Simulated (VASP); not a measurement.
These are PBE GGA, VASP's PBE PAW potentials (set 64) (plane waves; VASP) values and carry that method's errors.

Input for VASP

**POSCAR**
```
BiP
1
    4.5181670000     0.0000000000     0.0000000000
    0.0000000000     4.5181670000     0.0000000000
    0.0000000000     0.0000000000    16.7446270000
Bi P
2 2
Direct
  0.5000000000   0.0000000000   0.5819550000
  0.0000000000   0.5000000000   0.4180450000
  0.0000000000   0.0000000000   0.5000000000
  0.5000000000   0.5000000000   0.5000000000
```

INCAR:
```
SYSTEM=BiP
PREC=Accurate; ENCUT=300; LREAL=.FALSE.
LASPH=.TRUE.
EDIFF=1E-8; NELM=100; ALGO=Normal
LMAXMIX=4
ISMEAR=0; SIGMA=0.136
GGA=PE
IBRION=8; NSW=1; ISIF=2
LWAVE=.FALSE.; LCHARG=.FALSE.
LEPSILON=.TRUE.
```

KPOINTS:
```
Automatic mesh
0
Gamma
5 5 1
0 0 0
```

POTCAR, in this order: Bi_d P (PBE.64 set). Program: vasp_std.

The resulting files:

OSZICAR:
```
...
RMM:  12    -0.472909902118E+00   -0.18597E-02   -0.34159E-03   476   0.784E-02    0.100E-02
RMM:  13    -0.472983573722E+00   -0.73672E-04    0.71848E-04   519   0.346E-02    0.148E-03
RMM:  14    -0.472975797435E+00    0.77763E-05    0.11527E-03   524   0.124E-02    0.239E-03
RMM:  15    -0.473164242552E+00   -0.18845E-03    0.11727E-04   529   0.609E-03    0.695E-04
RMM:  16    -0.473242620075E+00   -0.78378E-04   -0.27925E-04   500   0.389E-03    0.330E-04
RMM:  17    -0.473230119803E+00    0.12500E-04   -0.79152E-05   489   0.199E-03    0.119E-04
RMM:  18    -0.473220820956E+00    0.92988E-05   -0.15584E-05   564   0.748E-04    0.672E-05
RMM:  19    -0.473219173526E+00    0.16474E-05    0.16842E-05   451   0.425E-04    0.222E-05
RMM:  20    -0.473220483807E+00   -0.13103E-05   -0.19157E-06   463   0.159E-04    0.153E-05
RMM:  21    -0.473220361911E+00    0.12190E-06    0.14978E-06   209   0.725E-05    0.107E-05
RMM:  22    -0.473220866201E+00   -0.50429E-06   -0.18792E-06   257   0.822E-05    0.249E-06
 Linear response DOF=           4
 Linear response progress:
  Degree of freedom:   1/  4
       N       E                     dE             d eps       ncg     rms          rms(c)
RMM:   1    -0.324226231731E+00   -0.32423E+00    0.34832E-01   577   0.943E+00
RMM:   2    -0.331979695340E+00   -0.77535E-02   -0.28026E-02   714   0.115E+00    0.775E-02
RMM:   3    -0.332198958199E+00   -0.21926E-03   -0.26086E-03   832   0.311E-01    0.460E-02
RMM:   4    -0.332130876140E+00    0.68082E-04   -0.16631E-04   837   0.876E-02    0.104E-02
RMM:   5    -0.332128072464E+00    0.28037E-05   -0.25335E-05   815   0.322E-02    0.349E-03
RMM:   6    -0.332129031593E+00   -0.95913E-06   -0.65719E-06   844   0.139E-02    0.122E-03
RMM:   7    -0.332130696856E+00   -0.16653E-05   -0.10747E-06   834   0.633E-03    0.769E-04
RMM:   8    -0.332130559791E+00    0.13706E-06   -0.69676E-07   816   0.321E-03    0.160E-04
RMM:   9    -0.332129678292E+00    0.88150E-06    0.29994E-07   871   0.139E-03    0.976E-05
RMM:  10    -0.332128838283E+00    0.84001E-06    0.39165E-07   856   0.635E-04    0.284E-05
RMM:  11    -0.332128558927E+00    0.27936E-06   -0.85020E-08   878   0.302E-04    0.156E-05
RMM:  12    -0.332128395842E+00    0.16308E-06    0.15406E-07   856   0.160E-04    0.411E-06
RMM:  13    -0.332128378437E+00    0.17405E-07   -0.52741E-08   889   0.858E-05    0.295E-06
RMM:  14    -0.332128363828E+00    0.14609E-07    0.62721E-08   866   0.499E-05    0.147E-06
RMM:  15    -0.332128373578E+00   -0.97499E-08   -0.21179E-08   771   0.299E-05    0.930E-07
 Linear response progress:
  Degree of freedom:   2/  4
       N       E                     dE             d eps       ncg     rms          rms(c)
RMM:   1    -0.346917683633E+00   -0.34692E+00    0.42618E-01   388   0.966E+00
RMM:   2    -0.354123030864E+00   -0.72053E-02   -0.25608E-02   414   0.126E+00    0.871E-02
RMM:   3    -0.354260826526E+00   -0.13780E-03   -0.53215E-03   536   0.556E-01    0.445E-02
RMM:   4    -0.354198803136E+00    0.62023E-04   -0.29522E-04   492   0.111E-01    0.251E-02
RMM:   5    -0.354101342296E+00    0.97461E-04   -0.55499E-05   501   0.488E-02    0.585E-03
RMM:   6    -0.354116747180E+00   -0.15405E-04   -0.88718E-06   544   0.170E-02    0.213E-03
RMM:   7    -0.354138078225E+00   -0.21331E-04    0.12336E-06   495   0.808E-03    0.821E-04
RMM:   8    -0.354147883407E+00   -0.98052E-05   -0.49803E-07   551   0.360E-03    0.475E-04
RMM:   9    -0.354160350072E+00   -0.12467E-04   -0.11508E-06   465   0.240E-03    0.369E-04
RMM:  10    -0.354160890437E+00   -0.54037E-06   -0.37064E-07   530   0.118E-03    0.264E-04
RMM:  11    -0.354159336532E+00    0.15539E-05    0.59557E-08   500   0.954E-04    0.940E-05
RMM:  12    -0.354159530044E+00   -0.19351E-06    0.42959E-07   551   0.436E-04    0.673E-05
RMM:  13    -0.354159597216E+00   -0.67172E-07   -0.14031E-07   501   0.416E-04    0.512E-05
RMM:  14    -0.354160037697E+00   -0.44048E-06   -0.22136E-07   476   0.268E-04    0.207E-05
RMM:  15    -0.354160197990E+00   -0.16029E-06   -0.44631E-08   547   0.152E-04    0.106E-05
RMM:  16    -0.354160280333E+00   -0.82342E-07   -0.79274E-08   526   0.783E-05    0.631E-06
RMM:  17    -0.354160301470E+00   -0.21137E-07    0.22306E-08   489   0.422E-05    0.309E-06
RMM:  18    -0.354160290861E+00    0.10609E-07    0.21648E-08   550   0.256E-05    0.164E-06
RMM:  19    -0.354160275949E+00    0.14912E-07    0.59649E-09   504   0.114E-05    0.962E-07
RMM:  20    -0.354160282529E+00   -0.65802E-08   -0.12116E-08   522   0.745E-06    0.583E-07
 Linear response progress:
  Degree of freedom:   3/  4
       N       E                     dE             d eps       ncg     rms          rms(c)
RMM:   1    -0.539619006109E-01   -0.53962E-01    0.13843E-02   833   0.138E+00
RMM:   2    -0.496237323448E-01    0.43382E-02   -0.39419E-03   688   0.418E-01    0.117E-01
RMM:   3    -0.500310664207E-01   -0.40733E-03   -0.11121E-03   791   0.152E-01    0.513E-02
RMM:   4    -0.501712810240E-01   -0.14021E-03   -0.16718E-04   809   0.631E-02    0.195E-02
RMM:   5    -0.502426363857E-01   -0.71355E-04   -0.17808E-05   828   0.229E-02    0.910E-03
RMM:   6    -0.502649560765E-01   -0.22320E-04   -0.64356E-06   814   0.124E-02    0.286E-03
RMM:   7    -0.502683635332E-01   -0.34075E-05   -0.30951E-07   811   0.486E-03    0.172E-03
RMM:   8    -0.502732985509E-01   -0.49350E-05   -0.17249E-06   825   0.271E-03    0.168E-04
RMM:   9    -0.502737883528E-01   -0.48980E-06   -0.89121E-07   835   0.796E-04    0.115E-04
RMM:  10    -0.502742951188E-01   -0.50677E-06    0.67972E-07   757   0.350E-04    0.437E-05
RMM:  11    -0.502743210005E-01   -0.25882E-07    0.41310E-08   851   0.120E-04    0.200E-05
RMM:  12    -0.502742824371E-01    0.38563E-07    0.45934E-08   795   0.569E-05    0.318E-06
RMM:  13    -0.502742812011E-01    0.12359E-08   -0.33157E-08   865   0.224E-05    0.222E-06
 Linear response progress:
  Degree of freedom:   4/  4
       N       E                     dE             d eps       ncg     rms          rms(c)
RMM:   1    -0.636610096148E-01   -0.63661E-01    0.66784E-03  1125   0.133E+00
RMM:   2    -0.586433331325E-01    0.50177E-02   -0.37947E-03   687   0.500E-01    0.875E-02
RMM:   3    -0.587543207155E-01   -0.11099E-03   -0.42746E-04   706   0.207E-01    0.328E-02
RMM:   4    -0.588780992188E-01   -0.12378E-03   -0.20558E-04   795   0.725E-02    0.155E-02
RMM:   5    -0.589110887064E-01   -0.32989E-04   -0.17007E-04   792   0.321E-02    0.525E-03
RMM:   6    -0.589153546057E-01   -0.42659E-05   -0.84021E-05   782   0.122E-02    0.344E-03
RMM:   7    -0.589127240042E-01    0.26306E-05   -0.40340E-05   779   0.897E-03    0.931E-04
RMM:   8    -0.589095286750E-01    0.31953E-05   -0.21936E-05   744   0.282E-03    0.435E-04
RMM:   9    -0.589082961904E-01    0.12325E-05   -0.85966E-06   806   0.139E-03    0.172E-04
RMM:  10    -0.589080150031E-01    0.28119E-06   -0.30694E-06   734   0.669E-04    0.130E-04
RMM:  11    -0.589075387323E-01    0.47627E-06   -0.26898E-06   785   0.368E-04    0.447E-05
RMM:  12    -0.589072762984E-01    0.26243E-06   -0.41309E-07   798   0.161E-04    0.386E-05
RMM:  13    -0.589073536624E-01   -0.77364E-07   -0.29898E-07   805   0.123E-04    0.164E-05
RMM:  14    -0.589073646041E-01   -0.10942E-07    0.28163E-07   751   0.702E-05    0.109E-05
RMM:  15    -0.589073186148E-01    0.45989E-07   -0.71445E-08   819   0.421E-05    0.440E-06
RMM:  16    -0.589073079631E-01    0.10652E-07   -0.87574E-08   781   0.260E-05    0.339E-06
RMM:  17    -0.589073110531E-01   -0.30900E-08   -0.83093E-08   812   0.898E-06    0.111E-06
 Linear response finished
```

OUTCAR:
```
------------------------ aborting loop because EDIFF is reached ----------------------------------------

 HEAD OF MICROSCOPIC STATIC DIELECTRIC TENSOR (INDEPENDENT PARTICLE, excluding Hartree and local field effects)
 ------------------------------------------------------
           7.088731     0.000000     0.000000
           0.000000     7.088731     0.000000
           0.000000     0.000000     3.236453
 ------------------------------------------------------

 MACROSCOPIC STATIC DIELECTRIC TENSOR (including local field effects in DFT)
 ------------------------------------------------------
           6.740384     0.000000     0.000000
           0.000000     6.740384     0.000000
           0.000000     0.000000     1.472592
 ------------------------------------------------------

 PIEZOELECTRIC TENSOR (including local field effects)  for field in x, y, z        (e  Angst)
          XX          YY          ZZ          XY          YZ          ZX
  --------------------------------------------------------------------------------
  x     0.00000     0.00000     0.00000     0.00000     0.00000     0.00000
  y     0.00000     0.00000    -0.00000     0.00000     0.00000     0.00000
  z     0.00000     0.00000     0.00000     0.00000     0.00000     0.00000

 PIEZOELECTRIC TENSOR (including local field effects)  for field in x, y, z        (C/m^2)
          XX          YY          ZZ          XY          YZ          ZX
  --------------------------------------------------------------------------------
  x     0.00000     0.00000     0.00000     0.00000     0.00000     0.00000
  y     0.00000     0.00000    -0.00000     0.00000     0.00000     0.00000
  z     0.00000     0.00000     0.00000     0.00000     0.00000     0.00000

 BORN EFFECTIVE CHARGES (including local field effects) (in |e|, cummulative output)
 ---------------------------------------------------------------------------------
 ion    1
    1     1.85945     0.00000     0.00000
    2     0.00000     1.85945     0.00000
    3     0.00000     0.00000     0.17806
 ion    2
    1     1.85945     0.00000     0.00000
    2     0.00000     1.85945     0.00000
    3     0.00000     0.00000     0.17806
 ion    3
    1    -1.85945     0.00000    -0.00000
    2     0.00000    -1.85945     0.00000
    3     0.00000     0.00000    -0.17806
 ion    4
    1    -1.85945     0.00000     0.00000
    2     0.00000    -1.85945     0.00000
    3     0.00000     0.00000    -0.17806

   1 f  =    9.268532 THz    58.235907 2PiTHz  309.164962 cm-1    38.331553 meV
             X         Y         Z           dx          dy          dz
      2.259084  0.000000  9.744619    -0.000000    0.000000   -0.253487
      0.000000  2.259084  7.000008    -0.000000    0.000000   -0.253487
      0.000000  0.000000  8.372314     0.000000   -0.000000    0.660109
      2.259084  2.259084  8.372314     0.000000   -0.000000    0.660109

   2 f  =    8.603295 THz    54.056097 2PiTHz  286.975033 cm-1    35.580353 meV
             X         Y         Z           dx          dy          dz
      2.259084  0.000000  9.744619    -0.000000    0.000000   -0.000000
      0.000000  2.259084  7.000008    -0.000000    0.000000   -0.000000
      0.000000  0.000000  8.372314     0.000000   -0.000000    0.707107
      2.259084  2.259084  8.372314     0.000000   -0.000000   -0.707107

   3 f  =    7.769252 THz    48.815649 2PiTHz  259.154344 cm-1    32.131029 meV
             X         Y         Z           dx          dy          dz
      2.259084  0.000000  9.744619     0.151963   -0.203868    0.000000
      0.000000  2.259084  7.000008     0.151963   -0.203868   -0.000000
      0.000000  0.000000  8.372314    -0.394324    0.529012    0.000000
      2.259084  2.259084  8.372314    -0.394324    0.529012   -0.000000

   4 f  =    7.769252 THz    48.815649 2PiTHz  259.154344 cm-1    32.131029 meV
             X         Y         Z           dx          dy          dz
      2.259084  0.000000  9.744619     0.203868    0.151963   -0.000000
      0.000000  2.259084  7.000008     0.203868    0.151963   -0.000000
      0.000000  0.000000  8.372314    -0.529012   -0.394324    0.000000
      2.259084  2.259084  8.372314    -0.529012   -0.394324   -0.000000

   5 f  =    5.555350 THz    34.905293 2PiTHz  185.306525 cm-1    22.975071 meV
             X         Y         Z           dx          dy          dz
      2.259084  0.000000  9.744619    -0.311817    0.078586    0.000000
      0.000000  2.259084  7.000008     0.311817   -0.078586   -0.000000
      0.000000  0.000000  8.372314     0.610662    0.153902    0.000000
      2.259084  2.259084  8.372314    -0.610662   -0.153902   -0.000000

   6 f  =    5.555350 THz    34.905293 2PiTHz  185.306525 cm-1    22.975071 meV
             X         Y         Z           dx          dy          dz
      2.259084  0.000000  9.744619    -0.078586   -0.311817    0.000000
      0.000000  2.259084  7.000008     0.078586    0.311817    0.000000
      0.000000  0.000000  8.372314     0.153902   -0.610662   -0.000000
      2.259084  2.259084  8.372314    -0.153902    0.610662    0.000000

   7 f  =    3.665914 THz    23.033614 2PiTHz  122.281712 cm-1    15.160993 meV
             X         Y         Z           dx          dy          dz
      2.259084  0.000000  9.744619    -0.000000    0.000000    0.707107
      0.000000  2.259084  7.000008    -0.000000    0.000000   -0.707107
      0.000000  0.000000  8.372314    -0.000000    0.000000   -0.000000
      2.259084  2.259084  8.372314     0.000000   -0.000000   -0.000000

   8 f  =    0.941274 THz     5.914199 2PiTHz   31.397520 cm-1     3.892795 meV
             X         Y         Z           dx          dy          dz
      2.259084  0.000000  9.744619    -0.271858    0.568056    0.000000
      0.000000  2.259084  7.000008     0.271858   -0.568056    0.000000
      0.000000  0.000000  8.372314    -0.138816   -0.290062    0.000000
      2.259084  2.259084  8.372314     0.138816    0.290062    0.000000

   9 f  =    0.941274 THz     5.914199 2PiTHz   31.397520 cm-1     3.892795 meV
             X         Y         Z           dx          dy          dz
      2.259084  0.000000  9.744619    -0.568056   -0.271858    0.000000
      0.000000  2.259084  7.000008     0.568056    0.271858   -0.000000
      0.000000  0.000000  8.372314    -0.290062    0.138816    0.000000
...
```
(Selected blocks of OUTCAR.)

The cell holds a wide vacuum, so values per volume refer to the whole cell. The sheet has no gap on this k-mesh, so the printed dielectric tensors and Born charges are not physical: they leave out the response of free carriers and hang on the mesh and smearing.

The cell is a hypothetical sheet with vacuum, and it was not relaxed: forces of up to 0.97 eV/Å remain on the Bi atoms. The frequencies belong to this fixed geometry, not to an equilibrium structure, and don't show whether the sheet is stable. Spin–orbit coupling, which is strong in Bi, was left out.
